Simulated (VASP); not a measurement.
Calculation: LDA (Ceperley-Alder, Perdew-Zunger), VASP's LDA PAW potentials (set 64) (plane waves; VASP).

A VASP calculation is set up with these files.

INCAR:
```
! general
SYSTEM =V3Si
PREC   =Accurate
ENCUT  =500
LREAL  =.FALSE.   ! projection in real space or not
LASPH  =.TRUE.   ! aspherical one-centre terms

! electronic loop
EDIFF  =1E-6   ! SCF stop (eV)
NELM   =100   ! most electronic steps
ALGO   =Normal
LMAXMIX=4

! smearing
ISMEAR =1   ! Methfessel-Paxton
SIGMA  =0.1

! ions
IBRION =2   ! conjugate gradients
NSW    =40   ! most ionic steps
ISIF   =3   ! ions, shape and volume
EDIFFG =-0.02

! output
LWAVE  =.FALSE.
LCHARG =.FALSE.
```

KPOINTS:
```
K-points
0
G
  7 7 7
0 0 0
```

**POSCAR**
```
V3Si
1
    4.6098839725    -0.0000000000     0.0000000000
   -0.0000000000     4.6098839725    -0.0000000000
    0.0000000000     0.0000000000     4.6098839725
V Si
6 2
Direct
  0.2500000000   0.0000000000   0.5000000000
  0.5000000000   0.2500000000   0.0000000000
  0.5000000000   0.7500000000   0.0000000000
  0.7500000000   0.0000000000   0.5000000000
  0.0000000000   0.5000000000   0.7500000000
  0.0000000000   0.5000000000   0.2500000000
  0.5000000000   0.5000000000   0.5000000000
  0.0000000000   0.0000000000   0.0000000000
```

POTCAR, in this order: V_sv Si (LDA.64 set). Program: vasp_std.

### Question
What will the output report for the number of irreducible k-points (NKPTS), largest plane-wave count, number of space-group operations, FFT grid (NGX, NGY, NGZ)?

### Answer

```json
{
 "number of irreducible k-points (NKPTS)": "20",
 "largest_plane_wave_count": "2517",
 "number_of_space_group_operations": "48",
 "FFT grid (NGX, NGY, NGZ)": "36 × 36 × 36"
}
```

The compound is V3Si in the A15 structure. It was relaxed first, which changed the volume by -7 %. The run is not spin-polarised, so no magnetic state was tried.
